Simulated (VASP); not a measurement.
All values below come from HSE06 screened hybrid, VASP's PBE PAW potentials (set 64) (plane waves; VASP 6.6.1).

VASP ran on this input.

### KPOINTS
```
Automatic mesh
0
Gamma
1 1 1
0 0 0
```

**INCAR**
```
! general
SYSTEM  =Ga35N37
PREC    =Normal
ENCUT   =400
LREAL   =Auto   ! projection in real space or not
LASPH   =.True.   ! aspherical one-centre terms
ISYM    =0

! electronic loop
EDIFF   =1E-5
NELM    =50   ! most electronic steps
NELMIN  =4
ALGO    =Normal   ! blocked Davidson
LMAXMIX =4   ! l cut-off of mixed one-centre charges

! smearing
ISMEAR  =0
SIGMA   =0.05

! functional
GGA     =PE   ! PBE
LHFCALC =.True.
AEXX    =0.25
HFSCREEN=0.2
PRECFOCK=Fast

! ions
ISIF    =0

! output
LWAVE   =.False.
LCHARG  =.False.
```

**POSCAR**
```
Ga35N37
1
    4.8683178927    -8.4321738171     0.0000000000
    4.8683178927     8.4321738171     0.0000000000
    0.0000000000     0.0000000000    10.5562839806
Ga N
35 37
Direct
  0.2225020696   0.1115757014   0.2499504386
  0.1112272197   0.2212758214   0.0005764053
  0.2219578941   0.1100712556   0.7506029264
  0.1112887593   0.2229217144   0.4973677718
  0.2228989121   0.4445724610   0.2545505749
  0.1111712106   0.5563807567   0.0006597290
  0.2060972192   0.4364427721   0.7510388080
  0.1115037541   0.5548932145   0.4974810661
  0.2222087389   0.7772237001   0.2500329739
  0.1115768929   0.8891316433   0.0013523062
  0.2219721408   0.7789312111   0.7507589134
  0.1112388415   0.8889928502   0.4987207446
  0.5553243282   0.1107606314   0.2507361788
  0.4441510963   0.2217925091   0.0009049189
  0.5567052041   0.1117017559   0.7499285702
  0.4448419960   0.2232510081   0.4974653759
  0.5547481462   0.4449891107   0.2549831339
  0.4445423911   0.5556187235   0.0023099908
  0.5641723059   0.4367985731   0.7511101097
  0.5544190693   0.7754947356   0.2555797382
  0.4440080693   0.8888435919   0.0013299776
  0.5641684774   0.7942050405   0.7513301954
  0.4448449706   0.8879532649   0.4976766195
  0.8886407386   0.1106684286   0.2507440612
  0.7779521786   0.2223247909   0.0011528401
  0.8887617582   0.1117486060   0.7499395528
  0.7775581510   0.2221120193   0.4971904175
  0.8887878598   0.4443890562   0.2506624762
  0.7789221176   0.5565749763   0.0009195819
  0.8887550172   0.4439119451   0.7497652520
  0.7767946059   0.5550496592   0.4976547982
  0.8884663929   0.7773797618   0.2502158988
  0.7788209055   0.8888232979   0.0012720746
  0.8911358893   0.7788681467   0.7508257831
  0.7765471893   0.8878728504   0.4978848105
  0.2219692482   0.1106449075   0.4383419327
  0.1113078680   0.2223928321   0.1874069631
  0.2225624394   0.1110700306   0.9380774225
  0.1113599578   0.2211119109   0.6879290028
  0.2083683540   0.4373033141   0.4381741654
  0.1114009356   0.5551617949   0.1874786817
  0.2240252993   0.4452771674   0.9357743080
  0.1114822363   0.5572842286   0.6879751956
  0.2218832260   0.7778703549   0.4385415572
  0.1111796736   0.8888920519   0.1886292027
  0.2224060605   0.7780870850   0.9382734803
  0.1117540018   0.8893211480   0.6878153920
  0.5547195760   0.1104360979   0.4384320483
  0.4446978044   0.2229440172   0.1878021946
  0.5558396983   0.1111852382   0.9378975542
  0.4435290395   0.2211239807   0.6880253359
  0.5617020891   0.4383707927   0.4390492238
  0.4439351360   0.5550645099   0.1884381220
  0.4448708114   0.5559198598   0.5419822509
  0.5550651696   0.4455849354   0.9358362226
  0.4457542958   0.5570999806   0.6604923200
  0.5611924282   0.7886967657   0.4398147445
  0.4446577693   0.8877765192   0.1882686320
  0.5551081466   0.7761157232   0.9360858260
  0.4436456185   0.8891543588   0.6881415022
  0.8883875711   0.1101931901   0.4383607183
  0.7777085103   0.2221249637   0.1883831535
  0.8888667415   0.1110562821   0.9378095036
  0.7780155522   0.2224219807   0.6873153236
  0.8887445216   0.4446969563   0.4383390453
  0.7769635185   0.5552701577   0.1877679117
  0.8888805625   0.4443671740   0.9376839882
  0.7795814381   0.5573032506   0.6881504946
  0.8894322263   0.7779322506   0.4384761227
  0.7767396523   0.8878576454   0.1881540669
  0.8896293061   0.7781389363   0.9383324414
  0.7797150051   0.8892080224   0.6882289350
```

POTCAR, in this order: Ga N (PBE.64 set). Program: vasp_gam. Read from the step before: WAVECAR.

The run wrote:

File OSZICAR:
```
       N       E                     dE             d eps       ncg     rms          rms(c)
DAV:   1    -0.526469005368E+03   -0.52647E+03   -0.22633E+01   384   0.124E+01    0.955E+00
DAV:   2    -0.526582645446E+03   -0.11364E+00   -0.79333E-01   432   0.182E+00    0.641E+00
DAV:   3    -0.526553537525E+03    0.29108E-01   -0.11561E-01   424   0.792E-01    0.383E+00
DAV:   4    -0.526525704464E+03    0.27833E-01   -0.27185E-02   440   0.460E-01    0.219E+00
DAV:   5    -0.526522096527E+03    0.36079E-02   -0.18372E-02   432   0.284E-01    0.121E+00
DAV:   6    -0.526518776265E+03    0.33203E-02   -0.29628E-03   464   0.169E-01    0.673E-01
DAV:   7    -0.526518509657E+03    0.26661E-03   -0.19353E-03   424   0.102E-01    0.369E-01
DAV:   8    -0.526518090776E+03    0.41888E-03   -0.45550E-04   480   0.660E-02    0.206E-01
DAV:   9    -0.526518089926E+03    0.85043E-06   -0.29455E-04   424   0.371E-02    0.113E-01
DAV:  10    -0.526518041174E+03    0.48752E-04   -0.55911E-05   392   0.247E-02    0.617E-02
DAV:  11    -0.526518049104E+03   -0.79306E-05   -0.43031E-05   376   0.143E-02
   1 F= -.52651805E+03 E0= -.52651805E+03  d E =-.415979E-12
```

File OUTCAR:
```
------------------------ aborting loop because EDIFF is reached ----------------------------------------
  volume of cell :      866.68
      direct lattice vectors                 reciprocal lattice vectors
     4.868317893 -8.432173817  0.000000000     0.102704879 -0.059296690  0.000000000
     4.868317893  8.432173817  0.000000000     0.102704879  0.059296690  0.000000000
     0.000000000  0.000000000 10.556283981     0.000000000  0.000000000  0.094730305
  FREE ENERGIE OF THE ION-ELECTRON SYSTEM (eV)
  ---------------------------------------------------
  free  energy   TOTEN  =      -526.5180491044 eV

  energy  without entropy=     -526.5180491044  energy(sigma->0) =     -526.51804910

  exchange ACFDT corr.  =         0.00000000  see jH, gK, PRB 81, 115126
```
(Selected blocks of OUTCAR.)

This is a single-point run: the electronic loop converged, and the atoms and cell were held fixed, not relaxed with HSE06.  The supercell is sampled at Γ alone, which is coarse: total energies, pressure and levels can be off, energies of defects by several tenths of an eV.

The cell is a supercell with a defect, built from GaN (wurtzite): N_Ga. The cell's shape comes from a PBE relaxation. The run is not spin-polarised, so no state with unpaired spins was tried.
